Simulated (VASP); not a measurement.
Level of theory: RPBE GGA, VASP's PBE PAW potentials (set 64) (plane waves; VASP).

VASP input:

**POSCAR**
```
Ag2O
1
    4.8960279026     0.0000000000     0.0000000000
    0.0000000000     4.8960279026     0.0000000000
    0.0000000000     0.0000000000     4.8960279026
Ag O
4 2
Direct
  0.7500000000   0.2500000000   0.7500000000
  0.2500000000   0.7500000000   0.7500000000
  0.7500000000   0.7500000000   0.2500000000
  0.2500000000   0.2500000000   0.2500000000
  0.0000000000   0.0000000000   0.0000000000
  0.5000000000   0.5000000000   0.5000000000
```

**KPOINTS**
```
Automatic mesh
0
gamma
  6 6 6
0 0 0
```

### INCAR
```
! general
SYSTEM  = Ag2O
PREC    = Accurate
ENCUT   = 520
LREAL   = .FALSE.
LASPH   = .TRUE.

! electronic loop
EDIFF   = 1E-7
NELM    = 100
ALGO    = Normal
LMAXMIX = 4

! smearing
ISMEAR  = 1
SIGMA   = 0.1

! functional
GGA     = RP

! ions
ISIF    = 2

! output
LWAVE   = .FALSE.
LCHARG  = .FALSE.
```

POTCAR, in this order: Ag O (PBE.64 set). Program: vasp_std.

Output

OUTCAR:
```
 ion  position               nearest neighbor table
   1  0.750  0.250  0.750-   5 2.12   6 2.12   4 3.46   2 3.46   3 3.46   3 3.46   4 3.46   2 3.46
                             3 3.46   3 3.46   2 3.46   4 3.46   4 3.46   2 3.46
   2  0.250  0.750  0.750-   5 2.12   6 2.12   4 3.46   1 3.46   3 3.46   3 3.46   4 3.46   1 3.46
                             4 3.46   4 3.46   1 3.46   3 3.46   3 3.46   1 3.46
   3  0.750  0.750  0.250-   5 2.12   6 2.12   4 3.46   1 3.46   2 3.46   1 3.46   2 3.46   1 3.46
                             4 3.46   1 3.46   2 3.46   4 3.46   2 3.46   4 3.46
   4  0.250  0.250  0.250-   5 2.12   6 2.12   3 3.46   1 3.46   2 3.46   1 3.46   2 3.46   2 3.46
                             3 3.46   2 3.46   1 3.46   3 3.46   1 3.46   3 3.46
   5  0.000  0.000  0.000-   1 2.12   2 2.12   3 2.12   4 2.12
   6  0.500  0.500  0.500-   1 2.12   2 2.12   3 2.12   4 2.12
  LATTYP: Found a simple cubic cell.
 ALAT       =     4.8960279026
 Subroutine PRICEL returns:
 Original cell was already a primitive cell.
 Subroutine GETGRP returns: Found 48 space group operations
The static configuration has the point symmetry T_d .
 The point group associated with its full space group is O_h .
The dynamic configuration has the point symmetry T_d .
 Subroutine INISYM returns: Found 48 space group operations
 Subroutine IBZKPT returns following result:
 Found     20 irreducible k-points:

 Following reciprocal coordinates:
            Coordinates               Weight
  0.000000  0.000000  0.000000      1.000000
  0.166667  0.000000  0.000000      6.000000
  0.333333  0.000000  0.000000      6.000000
  0.500000  0.000000  0.000000      3.000000
  0.166667  0.166667  0.000000     12.000000
  0.333333  0.166667  0.000000     24.000000
  0.500000  0.166667  0.000000     12.000000
  0.333333  0.333333  0.000000     12.000000
  0.500000  0.333333  0.000000     12.000000
  0.500000  0.500000  0.000000      3.000000
  0.166667  0.166667  0.166667      8.000000
  0.333333  0.166667  0.166667     24.000000
  0.500000  0.166667  0.166667     12.000000
  0.333333  0.333333  0.166667     24.000000
  0.500000  0.333333  0.166667     24.000000
...
```

### OSZICAR
```
       N       E                     dE             d eps       ncg     rms          rms(c)
DAV:   1     0.383007920742E+03    0.38301E+03   -0.28691E+04  1320   0.162E+03
DAV:   2     0.199176898668E+00   -0.38281E+03   -0.37090E+03  1482   0.354E+02
DAV:   3    -0.226993950504E+02   -0.22899E+02   -0.22616E+02  1444   0.832E+01
DAV:   4    -0.230345048449E+02   -0.33511E+00   -0.33455E+00  1461   0.108E+01
DAV:   5    -0.230382799226E+02   -0.37751E-02   -0.37719E-02  1482   0.111E+00    0.182E+01
DAV:   6    -0.193766864543E+02    0.36616E+01   -0.26026E+01  1645   0.347E+01    0.109E+01
DAV:   7    -0.189978014980E+02    0.37888E+00   -0.25931E+00  1516   0.127E+01    0.748E+00
DAV:   8    -0.190829012188E+02   -0.85100E-01   -0.14021E+00  1366   0.663E+00    0.336E+00
DAV:   9    -0.189874683917E+02    0.95433E-01   -0.28529E-01  1458   0.325E+00    0.747E-01
DAV:  10    -0.189860349509E+02    0.14334E-02   -0.24847E-02  1354   0.876E-01    0.251E-01
DAV:  11    -0.189859400081E+02    0.94943E-04   -0.11738E-03  1556   0.196E-01    0.102E-01
DAV:  12    -0.189860420669E+02   -0.10206E-03   -0.20085E-04  1350   0.900E-02    0.146E-02
DAV:  13    -0.189860452745E+02   -0.32076E-05   -0.10305E-05  1749   0.246E-02    0.127E-02
DAV:  14    -0.189860482039E+02   -0.29293E-05   -0.10162E-05  1376   0.179E-02    0.426E-03
DAV:  15    -0.189860482157E+02   -0.11812E-07   -0.17602E-06  1475   0.690E-03    0.226E-03
DAV:  16    -0.189860483254E+02   -0.10971E-06   -0.39027E-07  1145   0.398E-03    0.124E-03
DAV:  17    -0.189860483307E+02   -0.53196E-08   -0.84232E-08   709   0.225E-03
   1 F= -.18986048E+02 E0= -.18986220E+02  d E =0.515445E-03
```

### OUTCAR
```
------------------------ aborting loop because EDIFF is reached ----------------------------------------
  FORCE on cell =-STRESS in cart. coord.  units (eV):
  Direction    XX          YY          ZZ          XY          YZ          ZX
  --------------------------------------------------------------------------------------
  Total        0.0230273      0.0230273      0.0230273      0.0000000      0.0000000      0.0000000
  in kB        0.3143568      0.3143568      0.3143568      0.0000000      0.0000000      0.0000000
  external PRESSURE =       0.3143568 kB  Pullay stress =       0.0000000 kB
  volume of cell :      117.36
      direct lattice vectors                 reciprocal lattice vectors
     4.896027903  0.000000000  0.000000000     0.204247202  0.000000000  0.000000000
     0.000000000  4.896027903  0.000000000     0.000000000  0.204247202  0.000000000
     0.000000000  0.000000000  4.896027903     0.000000000  0.000000000  0.204247202
  FREE ENERGIE OF THE ION-ELECTRON SYSTEM (eV)
  ---------------------------------------------------
  free  energy   TOTEN  =       -18.9860483307 eV

  energy  without entropy=      -18.9865637756  energy(sigma->0) =      -18.98622015
```
(Selected blocks of OUTCAR.)

The compound is Ag2O in the cuprite structure. It was relaxed first, which changed the volume by +11 %.
